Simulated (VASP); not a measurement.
Band gaps of BaS₂ (space group C2/c) from VASP (PAW), without and with spin-orbit coupling. Semilocal levels are at their own relaxed cell, hybrids and mBJ at PBE's; 0.00 means no gap at that level. 

The cell of the PBEsol run:

```cif
data_Ba2S4
_chemical_formula_sum 'Ba2 S4'
_space_group_name_H-M_alt 'P 1'
_space_group_IT_number 1
_cell_length_a 5.13961
_cell_length_b 5.13961
_cell_length_c 8.99606
_cell_angle_alpha 114.407
_cell_angle_beta 114.407
_cell_angle_gamma 54.928
loop_
_space_group_symop_operation_xyz
  'x, y, z'
loop_
_atom_site_label
_atom_site_type_symbol
_atom_site_fract_x
_atom_site_fract_y
_atom_site_fract_z
_atom_site_occupancy
Ba1 Ba 0.14142 0.85858 0.25000 1
Ba2 Ba 0.85858 0.14142 0.75000 1
S1 S 0.48404 0.19707 0.97863 1
S2 S 0.51596 0.80293 0.02137 1
S3 S 0.80293 0.51596 0.52137 1
S4 S 0.19707 0.48404 0.47863 1
```

```csv
level,gap without SOC (eV),gap with SOC (eV)
PBEsol,1.46,…
```

### Question
One entry is withheld; supply it.

### Answer

- PBEsol, gap with SOC (eV): 1.45

Only levels that ran to the end are used. Left out are those held back, those with too coarse a band path, GW runs whose mesh misses a band edge, hybrids' fits of cells that aren't cubic and levels without matching references; a question may draw on a part of the rest.

The structure comes from a computed database's BaS2 entry (C2/c); how it stands against other phases isn't given here. It was relaxed first. Symmetry was kept, so distortions that lower it aren't found.
